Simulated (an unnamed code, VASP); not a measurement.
# HfO2 in two plane-wave programs

Aim: how closely do two programs agree when they are given the same cell, functional and k mesh? The cell is taken from a series of runs on this material, whose earlier steps may have relaxed, scaled, displaced or heated it; both programs get it as it stands.

Method: plane waves, with VASP 6.6.1 beside it; PBE, in the unnamed code.

**1. The starting structure**

The cell holds 3 atoms: 1 Hf and 2 O. Its edges and angles: a = 3.118 Å, b = 3.165 Å, c = 28.700 Å, α = 90.0°, β = 90.0°, γ = 119.5°. Vacuum lies along c.

As a file:

```cif
data_structure
_symmetry_space_group_name_H-M 'P 1'
_symmetry_Int_Tables_number 1
_cell_length_a 3.1181
_cell_length_b 3.1650
_cell_length_c 28.7000
_cell_angle_alpha 90.000
_cell_angle_beta 90.000
_cell_angle_gamma 119.511
_cell_volume 246.49
loop_
_atom_site_label
_atom_site_type_symbol
_atom_site_fract_x
_atom_site_fract_y
_atom_site_fract_z
_atom_site_occupancy
Hf1 Hf 0.33349 0.66697 0.34843 1
O2 O 0.66659 0.33318 0.38888 1
O3 O 0.66659 0.33318 0.30798 1
```

**2. VASP: zone-centre phonons, PBE, pair 1**

Second derivatives magnify differences that forces hide, and they need a tight electronic threshold.

Lines of VASP's logs that name or quote its potential files are left out.

File INCAR:

```
SYSTEM = HfO2
PREC = Accurate
ENCUT = 600
EDIFF = 1E-08
NELM = 120
ISMEAR = 0
SIGMA = 0.01
LREAL = .FALSE.
ALGO = Normal
GGA = PE
NBANDS = 17
LASPH = .TRUE.
LORBIT = 11
LWAVE = .FALSE.
LCHARG = .FALSE.
ISIF = 2
IBRION = 8
GGA_COMPAT = .FALSE.
EFERMI = MIDGAP
NELMDL = -8
KPAR = 2
```

File POSCAR:

```
HfO2
1.0
    3.1181450886      0.0000000000      0.0000000000
   -1.5590725443      2.7544007166      0.0000000000
    0.0000000000      0.0000000000     28.7000000000
Hf O
1 2
Direct
    0.3334853153      0.6669706305      0.3484320557
    0.6665906758      0.3331813514      0.3888802902
    0.6665906758      0.3331813514      0.3079838211
```

File KPOINTS:

```
Automatic mesh
0
Gamma
12 12 1
0 0 0
```

Potentials, in the order of the species: Hf_pv and O (PBE family, release 64).

Run with:

```
$ mpirun -np 2 vasp_std
```

Numbers of over 12 decimals in the logs are rounded to 6 here.

The program printed:

```text
[banner, memory and clock lines left out]
running    2 mpi-ranks, on    1 nodes
 distrk:  each k-point on    1 cores,    2 groups
 distr:  one band on    1 cores,    1 groups

 POSCAR found type information on POSCAR HfO
 POSCAR found :  2 types and       3 ions
 LDA part: xc-table for (Slater+PW92), standard interpolation
 POSCAR, INCAR and KPOINTS ok, starting setup
 FFT: planning ... GRIDC
 FFT: planning ... GRID_SOFT
 FFT: planning ... GRID
 WAVECAR not read
 entering main loop
       N       E                     dE             d eps       ncg     rms          rms(c)
DAV:   1     0.150609435861E+03    0.15061E+03   -0.10780E+04  1806   0.107E+03
DAV:   2    -0.124121986416E+02   -0.16302E+03   -0.15607E+03  2025   0.222E+02
DAV:   3    -0.334618546036E+02   -0.21050E+02   -0.20982E+02  1802   0.842E+01
DAV:   4    -0.338053340881E+02   -0.34348E+00   -0.34247E+00  2282   0.120E+01
DAV:   5    -0.338087586349E+02   -0.34245E-02   -0.34202E-02  1974   0.111E+00
DAV:   6    -0.338088425688E+02   -0.83934E-04   -0.83902E-04  2168   0.165E-01
DAV:   7    -0.338088456320E+02   -0.30632E-05   -0.30617E-05  2068   0.289E-02
DAV:   8    -0.338088457624E+02   -0.13039E-06   -0.13029E-06  2179   0.579E-03    0.471E+01
DAV:   9    -0.284024084552E+02    0.54064E+01   -0.27048E+01  1636   0.351E+01    0.448E+01
DAV:  10    -0.281812717251E+02    0.22114E+00   -0.17337E+00  1792   0.935E+00    0.325E+01
DAV:  11    -0.281455138469E+02    0.35758E-01   -0.42436E-01  1823   0.583E+00    0.950E+00
DAV:  12    -0.281195613900E+02    0.25952E-01   -0.53135E-02  1664   0.186E+00    0.131E+00
DAV:  13    -0.281195926827E+02   -0.31293E-04   -0.41714E-03  2146   0.458E-01    0.573E-01
DAV:  14    -0.281195641453E+02    0.28537E-04   -0.14202E-04  1964   0.845E-02    0.266E-01
[...]
DAV:  22    -0.281198662480E+02   -0.78477E-05   -0.24787E-07  1939   0.129E-03    0.713E-04
DAV:  23    -0.281198717814E+02   -0.55335E-05   -0.22495E-07  1903   0.110E-03    0.264E-04
DAV:  24    -0.281198736096E+02   -0.18282E-05   -0.34865E-08  1845   0.436E-04    0.214E-04
DAV:  25    -0.281198741133E+02   -0.50367E-06   -0.45598E-09  1692   0.197E-04    0.148E-04
DAV:  26    -0.281198744666E+02   -0.35335E-06   -0.40257E-09  1640   0.178E-04    0.123E-04
DAV:  27    -0.281198744974E+02   -0.30800E-07    0.29656E-10  1493   0.557E-05    0.145E-05
DAV:  28    -0.281198745142E+02   -0.16787E-07    0.34516E-10  1010   0.379E-05    0.207E-05
DAV:  29    -0.281198745236E+02   -0.93987E-08    0.40993E-10  1091   0.277E-05
   1 F= -.28119875E+02 E0= -.28119875E+02  d E =0.000000E+00
 Linear response reoptimize wavefunctions to high precision
DAV:   1    -0.281198745274E+02   -0.37767E-08    0.42654E-10  1456   0.179E-05
DAV:   2    -0.281198745274E+02    0.54570E-11    0.43384E-10   955   0.290E-06
 Linear response DOF=           6
 Linear response progress:
  Degree of freedom:   1/  6
       N       E                     dE             d eps       ncg     rms          rms(c)
RMM:   1    -0.217290574953E+00   -0.21729E+00    0.27863E+00  2936   0.103E+01
RMM:   2    -0.211291257956E+00    0.59993E-02   -0.29935E-02  3906   0.118E+00    0.102E+00
RMM:   3    -0.210510435007E+00    0.78082E-03   -0.99009E-04  4705   0.180E-01    0.579E-01
RMM:   4    -0.209720295845E+00    0.79014E-03   -0.21924E-04  5255   0.984E-02    0.188E-01
RMM:   5    -0.209460437102E+00    0.25986E-03   -0.33469E-05  5332   0.336E-02    0.238E-02
RMM:   6    -0.209478228935E+00   -0.17792E-04   -0.85846E-06  5245   0.117E-02    0.216E-02
RMM:   7    -0.209476059340E+00    0.21696E-05    0.56198E-07  5786   0.311E-03    0.201E-02
RMM:   8    -0.209464876618E+00    0.11183E-04   -0.53306E-07  5135   0.236E-03    0.889E-03
RMM:   9    -0.209466353859E+00   -0.14772E-05   -0.31159E-06  5356   0.873E-04    0.346E-03
RMM:  10    -0.209466114905E+00    0.23895E-06   -0.21064E-07  5858   0.316E-04    0.116E-03
RMM:  11    -0.209466052391E+00    0.62514E-07    0.11723E-08  5506   0.124E-04    0.857E-05
RMM:  12    -0.209466116318E+00   -0.63927E-07   -0.15477E-07  5807   0.611E-05    0.175E-04
RMM:  13    -0.209466163453E+00   -0.47134E-07   -0.10179E-07  5673   0.347E-05    0.204E-05
RMM:  14    -0.209466180169E+00   -0.16717E-07   -0.36711E-08  5476   0.228E-05    0.459E-05
RMM:  15    -0.209466180732E+00   -0.56293E-09   -0.24728E-08  4893   0.175E-05    0.928E-06
 first order change of Fermi-energy   0.31811E-03
 force on displaced ion       1 direction 1 : -11.860   0.002   0.000
 Linear response progress:
  Degree of freedom:   2/  6
       N       E                     dE             d eps       ncg     rms          rms(c)
RMM:   1    -0.219184656188E+00   -0.21918E+00    0.27422E+00  1697   0.103E+01
RMM:   2    -0.212688874293E+00    0.64958E-02   -0.30431E-02  2261   0.119E+00    0.101E+00
RMM:   3    -0.211881405486E+00    0.80747E-03   -0.94016E-04  2740   0.179E-01    0.571E-01
RMM:   4    -0.211119944158E+00    0.76146E-03   -0.14901E-04  2994   0.952E-02    0.193E-01
RMM:   5    -0.210860862739E+00    0.25908E-03   -0.89263E-05  3059   0.343E-02    0.217E-02
RMM:   6    -0.210871142640E+00   -0.10280E-04   -0.86038E-06  3009   0.119E-02    0.203E-02
RMM:   7    -0.210872189302E+00   -0.10467E-05   -0.31426E-05  3366   0.318E-03    0.179E-02
RMM:   8    -0.210862441728E+00    0.97476E-05    0.21634E-06  3010   0.158E-03    0.484E-03
[...]
RMM:  12    -0.301692948643E+00   -0.60930E-05   -0.31946E-05  2804   0.246E-03    0.190E-03
RMM:  13    -0.301692512616E+00    0.43603E-06   -0.13866E-05  2897   0.967E-04    0.139E-03
RMM:  14    -0.301693291946E+00   -0.77933E-06   -0.80645E-06  2890   0.103E-03    0.800E-04
RMM:  15    -0.301692500218E+00    0.79173E-06   -0.72841E-06  2923   0.368E-04    0.184E-04
RMM:  16    -0.301692278358E+00    0.22186E-06   -0.75355E-07  2966   0.241E-04    0.154E-04
RMM:  17    -0.301692357131E+00   -0.78773E-07   -0.36812E-07  2854   0.152E-04    0.697E-05
RMM:  18    -0.301692356834E+00    0.29685E-09   -0.18240E-09  2962   0.715E-05    0.643E-05
 first order change of Fermi-energy   0.13016E-03
 force on displaced ion       1 direction 3 :  -0.000  -0.004 -26.756
 Linear response progress:
  Degree of freedom:   4/  6
       N       E                     dE             d eps       ncg     rms          rms(c)
RMM:   1    -0.360666374699E+00   -0.36067E+00    0.30447E-01  5774   0.382E+00
RMM:   2    -0.357487898042E+00    0.31785E-02   -0.84735E-03  3837   0.624E-01    0.585E-01
RMM:   3    -0.358776163858E+00   -0.12883E-02   -0.73147E-04  3833   0.178E-01    0.352E-01
RMM:   4    -0.361127834441E+00   -0.23517E-02   -0.68546E-04  3758   0.181E-01    0.299E-02
RMM:   5    -0.360800603105E+00    0.32723E-03   -0.42020E-05  4150   0.360E-02    0.203E-02
RMM:   6    -0.360688968285E+00    0.11163E-03   -0.36302E-06  4298   0.127E-02    0.104E-02
RMM:   7    -0.360694158009E+00   -0.51897E-05   -0.46625E-07  4459   0.350E-03    0.624E-03
RMM:   8    -0.360693268204E+00    0.88980E-06   -0.12855E-07  4759   0.102E-03    0.412E-03
RMM:   9    -0.360695987411E+00   -0.27192E-05    0.12382E-08  4584   0.625E-04    0.183E-03
RMM:  10    -0.360697509086E+00   -0.15217E-05    0.10202E-07  4554   0.533E-04    0.257E-04
RMM:  11    -0.360696678832E+00    0.83025E-06    0.21873E-07  4474   0.127E-04    0.652E-05
RMM:  12    -0.360696763438E+00   -0.84606E-07    0.17665E-07  4988   0.540E-05    0.340E-05
RMM:  13    -0.360696801321E+00   -0.37883E-07    0.81813E-08  4933   0.318E-05    0.210E-05
RMM:  14    -0.360696850471E+00   -0.49150E-07    0.28748E-08  4502   0.313E-05    0.500E-06
RMM:  15    -0.360696841803E+00    0.86679E-08    0.54041E-08  4349   0.275E-05    0.102E-06
 first order change of Fermi-energy   0.30883E-04
 force on displaced ion       2 direction 1 :  -1.612   0.050  -0.004
 Linear response progress:
  Degree of freedom:   5/  6
       N       E                     dE             d eps       ncg     rms          rms(c)
RMM:   1    -0.361564437113E+00   -0.36156E+00    0.30061E-01  3325   0.382E+00
RMM:   2    -0.357785723808E+00    0.37787E-02   -0.85074E-03  2210   0.623E-01    0.581E-01
RMM:   3    -0.359061951171E+00   -0.12762E-02   -0.77779E-04  2243   0.180E-01    0.350E-01
RMM:   4    -0.361400674490E+00   -0.23387E-02   -0.70904E-04  2166   0.183E-01    0.302E-02
RMM:   5    -0.361060665130E+00    0.34001E-03   -0.44389E-05  2440   0.370E-02    0.210E-02
RMM:   6    -0.360953987052E+00    0.10668E-03   -0.47968E-06  2547   0.133E-02    0.120E-02
RMM:   7    -0.360942705859E+00    0.11281E-04   -0.43433E-07  2695   0.334E-03    0.106E-02
RMM:   8    -0.360951825157E+00   -0.91193E-05   -0.14245E-07  2523   0.226E-03    0.392E-03
RMM:   9    -0.360951412243E+00    0.41291E-06   -0.27770E-08  2559   0.137E-03    0.592E-04
RMM:  10    -0.360954112984E+00   -0.27007E-05    0.77127E-10  2690   0.325E-04    0.456E-04
RMM:  11    -0.360954574817E+00   -0.46183E-06    0.15514E-09  2577   0.188E-04    0.732E-05
RMM:  12    -0.360954431307E+00    0.14351E-06    0.18090E-09  2665   0.557E-05    0.261E-05
RMM:  13    -0.360954485030E+00   -0.53724E-07   -0.39776E-09  2714   0.426E-05    0.129E-05
RMM:  14    -0.360954510892E+00   -0.25862E-07   -0.20333E-09  2729   0.363E-05    0.816E-06
RMM:  15    -0.360954477221E+00    0.33671E-07    0.31437E-09  2727   0.353E-05    0.534E-06
RMM:  16    -0.360954488966E+00   -0.11745E-07    0.99725E-09  2777   0.363E-05    0.680E-06
RMM:  17    -0.360954483890E+00    0.50767E-08    0.13600E-08  2524   0.239E-05    0.192E-06
 first order change of Fermi-energy  -0.49374E+00
 force on displaced ion       2 direction 2 :   0.000  -1.473   0.341
 Linear response progress:
  Degree of freedom:   6/  6
       N       E                     dE             d eps       ncg     rms          rms(c)
RMM:   1    -0.406909659723E+00   -0.40691E+00    0.27006E-01  3171   0.371E+00
RMM:   2    -0.399372915209E+00    0.75367E-02   -0.82246E-03  2155   0.602E-01    0.597E-01
RMM:   3    -0.399911725269E+00   -0.53881E-03   -0.14274E-03  2311   0.218E-01    0.434E-01
RMM:   4    -0.401495880642E+00   -0.15842E-02   -0.20703E-03  2445   0.253E-01    0.108E-01
RMM:   5    -0.401189809830E+00    0.30607E-03   -0.30990E-04  2278   0.102E-01    0.366E-02
RMM:   6    -0.400984183719E+00    0.20563E-03   -0.20994E-05  2509   0.262E-02    0.224E-02
RMM:   7    -0.400847251153E+00    0.13693E-03   -0.31248E-06  2526   0.141E-02    0.914E-03
RMM:   8    -0.400823924032E+00    0.23327E-04   -0.12325E-06  2503   0.397E-03    0.400E-03
RMM:   9    -0.400792356420E+00    0.31568E-04   -0.10268E-06  2513   0.316E-03    0.128E-03
RMM:  10    -0.400766526941E+00    0.25829E-04   -0.29838E-06  2654   0.472E-03    0.246E-03
RMM:  11    -0.400753987433E+00    0.12540E-04   -0.54510E-07  2631   0.183E-03    0.681E-04
RMM:  12    -0.400746861808E+00    0.71256E-05   -0.10526E-07  2727   0.122E-03    0.175E-04
RMM:  13    -0.400744831592E+00    0.20302E-05    0.45144E-07  2799   0.970E-04    0.414E-04
RMM:  14    -0.400743766458E+00    0.10651E-05    0.11622E-06  2758   0.419E-04    0.504E-05
RMM:  15    -0.400743008906E+00    0.75755E-06    0.10515E-06  2793   0.219E-04    0.744E-05
RMM:  16    -0.400742536567E+00    0.47234E-06    0.49977E-07  2798   0.157E-04    0.728E-05
RMM:  17    -0.400742333823E+00    0.20274E-06    0.27665E-07  2761   0.119E-04    0.997E-06
RMM:  18    -0.400742274769E+00    0.59054E-07    0.32456E-07  2762   0.853E-05    0.190E-05
RMM:  19    -0.400742236311E+00    0.38458E-07    0.21695E-07  2654   0.699E-05    0.260E-06
RMM:  20    -0.400742226893E+00    0.94182E-08    0.21553E-07  2566   0.338E-05    0.188E-06
RMM:  21    -0.400742213758E+00    0.13135E-07    0.25058E-07  2530   0.321E-05    0.152E-06
RMM:  22    -0.400742209990E+00    0.37684E-08   -0.93582E-08  2442   0.224E-05    0.736E-07
 first order change of Fermi-energy  -0.24868E+01
 force on displaced ion       2 direction 3 :   0.000   0.359 -20.251
 Linear response finished
```

Hardware: 2 MPI ranks of Intel Xeon Platinum 8259CL at 2.50GHz (Skylake/Cascade Lake), shared host.

From OUTCAR (step 2):

```text
ion  position               nearest neighbor table
   1  0.333  0.667  0.348-   2 2.15   2 2.15   3 2.15   3 2.15   2 2.17   3 2.17
   2  0.667  0.333  0.389-   1 2.15   1 2.15   1 2.17
   3  0.667  0.333  0.308-   1 2.15   1 2.15   1 2.17

  LATTYP: Found a base centered orthorhombic cell.
 ALAT       =     3.1181450886
 B/A-ratio  =     1.7666918237
 C/A-ratio  =     9.2041900503

 Subroutine GETGRP returns: Found  4 space group operations
 (whereof  2 operations were pure point group operations)

The static configuration has the point symmetry C_1h.
 The point group associated with its full space group is C_2v.

 Found     43 irreducible k-points:

   k-points           NKPTS =     43   k-points in BZ     NKDIM =     43   number of bands    NBANDS=     17

   dimension x,y,z NGX =    28 NGY =   28 NGZ =  240
   dimension x,y,z NGXF=    56 NGYF=   56 NGZF=  480

   ENCUT  =  600.0 eV  44.10 Ry    6.64 a.u.   6.23  6.32 57.32*2*pi/ulx,y,z

   NELECT =      22.0000    total number of electrons

 k-points in reciprocal lattice and weights: Automatic mesh
   0.00000000  0.00000000  0.00000000       0.007
   0.08333333  0.00000000  0.00000000       0.028
   0.16666667  0.00000000  0.00000000       0.028
   0.25000000  0.00000000  0.00000000       0.028
   0.33333333  0.00000000  0.00000000       0.028
   0.41666667 -0.00000000  0.00000000       0.028
   0.50000000  0.00000000  0.00000000       0.014
   0.00000000  0.08333333  0.00000000       0.014
   0.08333333  0.08333333  0.00000000       0.028
[...]
0.16666667  0.41666667  0.00000000       0.014
   0.00000000  0.50000000  0.00000000       0.007

 average (electrostatic) potential at core
       1 -48.1994       2 -80.2583       3 -80.2583

  Total       -1.3386697     -2.2793355     -0.4349582      0.0000000      0.0000000      0.0000000
  in kB       -8.7011908    -14.8154042     -2.8271755      0.0000000      0.0000000      0.0000000
  external PRESSURE =      -8.7812568 kB  Pullay stress =       0.0000000 kB

  energy-cutoff  :      600.00
  volume of cell :      246.49
      direct lattice vectors                 reciprocal lattice vectors
     3.118145089  0.000000000  0.000000000     0.320703486  0.181527690  0.000000000
    -1.559072544  2.754400717  0.000000000     0.000000000  0.363055380  0.000000000
     0.000000000  0.000000000 28.700000000     0.000000000  0.000000000  0.034843206

 POSITION                                       TOTAL-FORCE (eV/Angst)
 -----------------------------------------------------------------------------------
      0.00000      1.83710     10.00000        -0.000000     -0.008384     -0.000000
      1.55907      0.91771     11.16086         0.000000      0.004192     -0.151652
      1.55907      0.91771      8.83914         0.000000      0.004192      0.151652
 -----------------------------------------------------------------------------------
    total drift:                               -0.000000     -0.000041     -0.000113

 Eigenvectors and eigenvalues of the dynamical matrix
 ----------------------------------------------------

   1 f  =   20.356797 THz   127.905525 2PiTHz  679.029642 cm-1    84.188908 meV
             X         Y         Z           dx          dy          dz
      0.000000  1.837104 10.000000    -0.000000   -0.006589    0.000000
      1.559073  0.917715 11.160864     0.000000    0.010751   -0.707010
      1.559073  0.917715  8.839136     0.000000    0.010751    0.707010

   2 f  =   15.528834 THz    97.570541 2PiTHz  517.986141 cm-1    64.222068 meV
             X         Y         Z           dx          dy          dz
      0.000000  1.837104 10.000000    -0.000000    0.000000    0.389796
      1.559073  0.917715 11.160864     0.000000    0.016144   -0.650975
      1.559073  0.917715  8.839136     0.000000   -0.016144   -0.650975

   3 f  =   10.340814 THz    64.973249 2PiTHz  344.932420 cm-1    42.766150 meV
             X         Y         Z           dx          dy          dz
      0.000000  1.837104 10.000000    -0.389694    0.000000    0.000000
      1.559073  0.917715 11.160864     0.651206   -0.000000    0.000000
      1.559073  0.917715  8.839136     0.651206   -0.000000    0.000000

   4 f  =   10.194750 THz    64.055503 2PiTHz  340.060253 cm-1    42.162079 meV
             X         Y         Z           dx          dy          dz
      0.000000  1.837104 10.000000     0.000000    0.389650   -0.000000
      1.559073  0.917715 11.160864    -0.000000   -0.651114   -0.011717
      1.559073  0.917715  8.839136    -0.000000   -0.651114    0.011717

   5 f  =    0.002702 THz     0.016978 2PiTHz    0.090134 cm-1     0.011175 meV
             X         Y         Z           dx          dy          dz
      0.000000  1.837104 10.000000    -0.000000   -0.000000   -0.920855
      1.559073  0.917715 11.160864    -0.000000   -0.000291   -0.275705
      1.559073  0.917715  8.839136    -0.000000    0.000291   -0.275705

   6 f/i=    0.002373 THz     0.014913 2PiTHz    0.079169 cm-1     0.009816 meV
             X         Y         Z           dx          dy          dz
      0.000000  1.837104 10.000000     0.920944    0.000000   -0.000000
      1.559073  0.917715 11.160864     0.275555    0.000000   -0.000000
      1.559073  0.917715  8.839136     0.275555    0.000000   -0.000000

   7 f/i=    0.003614 THz     0.022708 2PiTHz    0.120555 cm-1     0.014947 meV
             X         Y         Z           dx          dy          dz
      0.000000  1.837104 10.000000     0.000000   -0.920940    0.000000
      1.559073  0.917715 11.160864     0.000000   -0.275563    0.000101
      1.559073  0.917715  8.839136     0.000000   -0.275563   -0.000101

   8 f/i=    6.437904 THz    40.450543 2PiTHz  214.745360 cm-1    26.625019 meV
             X         Y         Z           dx          dy          dz
      0.000000  1.837104 10.000000    -0.000000    0.000000    0.000000
      1.559073  0.917715 11.160864     0.707107   -0.000000    0.000000
      1.559073  0.917715  8.839136    -0.707107    0.000000    0.000000

   9 f/i=    6.584462 THz    41.371393 2PiTHz  219.633999 cm-1    27.231133 meV
             X         Y         Z           dx          dy          dz
      0.000000  1.837104 10.000000    -0.000000    0.000000    0.009281
      1.559073  0.917715 11.160864    -0.000000   -0.706922   -0.014753
      1.559073  0.917715  8.839136     0.000000    0.706922   -0.014753

 ELASTIC MODULI CONTR FROM IONIC RELAXATION (kBar)
 Direction    XX          YY          ZZ          XY          YZ          ZX
 --------------------------------------------------------------------------------
 XX         -14.9228    -14.7784    -84.3036     -0.0000     -0.0000      0.0000
 YY         -14.7784    -15.8883    -81.2999      0.0000     -0.0000      0.0000
 ZZ         -84.3036    -81.2999   -480.0811     -0.0000     -0.0000      0.0000
 XY          -0.0000      0.0000     -0.0000     -0.8912     -0.0000     -0.0000
 YZ          -0.0000     -0.0000     -0.0000     -0.0000     -0.1889     -0.0000
 ZX           0.0000      0.0000      0.0000     -0.0000     -0.0000     -0.0000
 --------------------------------------------------------------------------------
```

Harder data sets than Hf_pv exist (the GW ones), and pressures, volumes and forces can shift noticeably with them.

(Continued in part 2 of 2.)

[Lines on the potential files, build, host, timing and source positions are cut from VASP's logs without a mark.]

[Logs are printed without paths, hosts, clocks, repeated set-up lines and the standing remarks that a program may print on its own settings, such as how far it seeks lower states.]

[Hosts, paths, dates, database ids (printed as entryN), source tags and the programs' standing remarks are cut or masked in the printed files.]

[VASP runs that did not converge can be left out without a line of their own.]
